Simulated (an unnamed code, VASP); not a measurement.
# Cross-check of HfW2 (HfW2 in the C11b ordering) between VASP and the unnamed code, part 2 of 2

Wanted: the spread between two codes on one cell, functional and k mesh. The cell is generated by rule, not measured, and may not be a known phase. The cell is taken from a series of runs on this material, whose earlier steps may have relaxed, scaled, displaced or heated it; both programs get it as it stands.

VASP 6.6.1 and the unnamed code.

So far: Set-up; VASP: relaxation of cell and atoms, PBEsol, pair 1; the unnamed code: relaxation of cell and atoms, PBEsol, pair 1; Comparison.

### Step 5. VASP: relaxation of cell and atoms, PBEsol, pair 2

Level of this step: PBEsol; plane waves and PAW (Hf_pv, W); invented cell (VASP).

The relaxed volume is the usual yardstick between codes: in a stiff, nearly cubic crystal its relative difference is about their pressure difference at one cell divided by the bulk modulus.

Input file INCAR:

```
SYSTEM = HfW2
PREC = Accurate
ENCUT = 600
EDIFF = 1E-07
NELM = 120
ISMEAR = 1
SIGMA = 0.2
LREAL = .FALSE.
ALGO = Normal
GGA = PS
NBANDS = 17
LASPH = .TRUE.
LORBIT = 11
LWAVE = .FALSE.
LCHARG = .FALSE.
ISIF = 3
IBRION = 2
NSW = 80
EDIFFG = -0.005
GGA_COMPAT = .FALSE.
NELMIN = 4
KPAR = 2
```

Input file POSCAR:

```
HfW2
1.0
    3.2076630000      0.0000000000      0.0000000000
    0.0000000000      3.2076630000      0.0000000000
    1.6038310000      1.6038310000      4.9900480000
Hf W
1 2
Direct
    0.0000000000      0.0000000000      0.0000000000
    0.6782592072      0.6782592072      0.6434817861
    0.3217406926      0.3217406926      0.3565184143
```

Input file KPOINTS:

```
Automatic mesh
0
Gamma
10 10 10
0 0 0
```

PAW data sets: Hf_pv and W (PBE family, release 64).

On the command line:

```sh
mpirun -np 2 vasp_std
```

Numbers of over 12 decimals in the logs are rounded to 6 here.

Output:

```text
[banner, memory and clock lines left out]
running    2 mpi-ranks, on    1 nodes
[...]
[... a notice as in an earlier step ...]

 LDA part: xc-table for (Slater+PW92), standard interpolation
 POSCAR, INCAR and KPOINTS ok, starting setup
[...]
entering main loop
       N       E                     dE             d eps       ncg     rms          rms(c)
DAV:   1     0.781272185491E+02    0.78127E+02   -0.11950E+04  3468   0.134E+03
DAV:   2    -0.348006494783E+02   -0.11293E+03   -0.10939E+03  4369   0.324E+02
DAV:   3    -0.397675709299E+02   -0.49669E+01   -0.47818E+01  4999   0.476E+01
DAV:   4    -0.398509373665E+02   -0.83366E-01   -0.83016E-01  4214   0.672E+00
[...]
DAV:  13    -0.382767374232E+02    0.10607E-05   -0.54284E-06  4890   0.124E-02    0.163E-02
DAV:  14    -0.382767374222E+02    0.10750E-08   -0.14617E-06  4859   0.686E-03    0.364E-03
DAV:  15    -0.382767373619E+02    0.60257E-07   -0.38941E-08  2261   0.139E-03
   1 F= -.38276737E+02 E0= -.38275487E+02  d E =-.382767E+02
[... from here on, the cycles between the ionic steps are left out ...]
   2 F= -.38261811E+02 E0= -.38260847E+02  d E =0.149266E-01
   3 F= -.38279114E+02 E0= -.38277918E+02  d E =-.237655E-02
   4 F= -.38279114E+02 E0= -.38277919E+02  d E =-.237639E-02
   5 F= -.38279203E+02 E0= -.38277940E+02  d E =-.896285E-04
   6 F= -.38279203E+02 E0= -.38277939E+02  d E =-.896389E-04
   7 F= -.38279202E+02 E0= -.38277931E+02  d E =0.129775E-05
   8 F= -.38279206E+02 E0= -.38277938E+02  d E =-.223174E-05
[...]
reached required accuracy - stopping structural energy minimisation
```

Parts of OUTCAR (step 5):

```text
  Total       -0.0093750     -0.0093750      0.0037769      0.0000000     -0.0000000     -0.0000000
  in kB       -0.2945042     -0.2945042      0.1186458      0.0000000     -0.0000000     -0.0000000
  external PRESSURE =      -0.1567876 kB  Pullay stress =       0.0000000 kB

 POSITION                                       TOTAL-FORCE (eV/Angst)
 -----------------------------------------------------------------------------------
      0.00000      0.00000      0.00000         0.000000      0.000000      0.000000
      3.19944      3.19944      3.20245        -0.000000     -0.000000      0.000986
      1.59972      1.59972      1.77999         0.000000      0.000000     -0.000986
 -----------------------------------------------------------------------------------
    total drift:                                0.000000      0.000000      0.000015

  FREE ENERGIE OF THE ION-ELECTRON SYSTEM (eV)
  ---------------------------------------------------
  free  energy   TOTEN  =       -38.2792056252 eV

  energy  without entropy=      -38.2754030409  energy(sigma->0) =      -38.27793810

[... 2 parts as in an earlier step ...]

[... 2 further parts left out ...]
[key lines of the parts left out:]
E-fermi :   6.2555
```

### Step 6. The unnamed code: relaxation of cell and atoms, PBEsol, pair 2

The same cell, functional, mesh and smearing now go to the unnamed code, which takes its cutoff from its data sets.

The cell is taken from a series of runs on this material, whose earlier steps may have relaxed, scaled, displaced or heated it; both programs get it as it stands.

Input file input.yaml:

```yaml
crystal:
  lattice:
    - [3.2076628657, 0.0, 0.0]
    - [0.0, 3.2076628657, 0.0]
    - [1.6038314328, 1.6038314328, 4.9900482773]
  atoms:
    - { symbol: Hf, position: [0.0, 0.0, 0.0] }
    - { symbol: W, position: [0.6782591509, 0.6782591509, 0.6434816983] }
    - { symbol: W, position: [0.3217408491, 0.3217408491, 0.3565183017] }
kpoints:
  mp_grid: { grid: [10, 10, 10] }
hamiltonian:
  xc: pbesol
scf:
  occupations: { method: methfessel_paxton, width: 0.2 }
output:
  forces: true
  stress: true
  eigenvalues: true
relax:
  adjacent_minimum: "off"
  f_tol: 0.001
  max_steps: 60
  cell: { stress_tol: 0.01 }
```

On the command line:

```sh
dft run input.yaml --threads 4 --pin off --max-ram 8192MiB --backend cpu --events-out ev --progress --plain --runs-dir out
```

Output:

```text
[...]
Crystal: 3 atoms, lattice volume = 51.343 Å³
Basis set: ecut = 420 eV, 1005 PW (Γ), exchange–correlation on 48×48×80 points (8 copies of the dense FFT grid, shifted against one another)
Bands: 33, of which v1, the nominal top of the filled ones, is band 27 counted from 1 (26 counted from 0)
Symmetry: 16 space group operations
[...]
k-points: 102 of 1000
[...]
--- Relaxed structure (3 steps of the walk, 2 accepted, 1 SCFs on fresh bases) ---
[...]
cell:  # Å, volume = 51.3450 Å³
    - [3.207627, 0, 1.6070085498446216e-11]
    - [0, 3.207627, 1.6070085493488137e-11]
    - [1.603813, 1.603813, 4.990348]
  atoms:
    - { symbol: Hf, position: [0, 0, 0] }
    - { symbol: W, position: [0.678296, 0.678296, 0.643409] }
    - { symbol: W, position: [0.321704, 0.321704, 0.356591] }
[key lines of the parts left out:]
SCF converged after 5 iterations
Free energy (F): -36111.148383 eV
Fermi energy:    21.858447 eV
P = ⅓ Tr σ = 0.0010 GPa (0.010 kbar)
```

The job ended after 12 s (4 threads of Arm Neoverse V1, shared host; peak memory 0.48 GiB).

### Step 7. Side by side

What differs besides the data sets and the points named for the pairs above, as far as they apply: the data sets hold 54 valence electrons in the unnamed code (on its default PAW (the set named soft_2) files) and 22 in VASP. Total energies have different zeros and are not compared.

Compared:

```csv
quantity,unnamed code,VASP,difference
volume (Å³),51.35,51.00,+0.67 %
"edge a after relaxation, in the typed setting (Å)",3.208,3.199,+0.26 %
"edge c after relaxation, in the typed setting (Å)",5.482,5.472,+0.18 %
```

### Step 8. What came out

```
difference in volume (relaxation of cell and atoms, PBEsol, pair 1) : 0.69 %
difference in volume (relaxation of cell and atoms, PBEsol, pair 2) : 0.67 %
```

What this shows: The difference in volume is 0.69 % (relaxation of cell and atoms, PBEsol, pair 1), within the 1.2 % picked in this series as the mark of a large difference, as far as the stopping tolerances let one tell. The data sets hold unlike numbers of valence electrons (54 in the unnamed code and 22 in VASP), so part of the differences may come from the potentials. 1 further pair of this series is not shown here. Such differences can come from data sets, numerical settings and the points named under the comparisons, not from the functional's error against experiment.

[Lines on the potential files, build, host, timing and source positions are cut from VASP's logs without a mark.]

[Logs are printed without paths, hosts, clocks, repeated set-up lines and the standing remarks that a program may print on its own settings, such as how far it seeks lower states.]

[Hosts, paths, dates, database ids (printed as entryN), source tags and the programs' standing remarks are cut or masked in the printed files.]

[VASP runs that did not converge can be left out without a line of their own.]
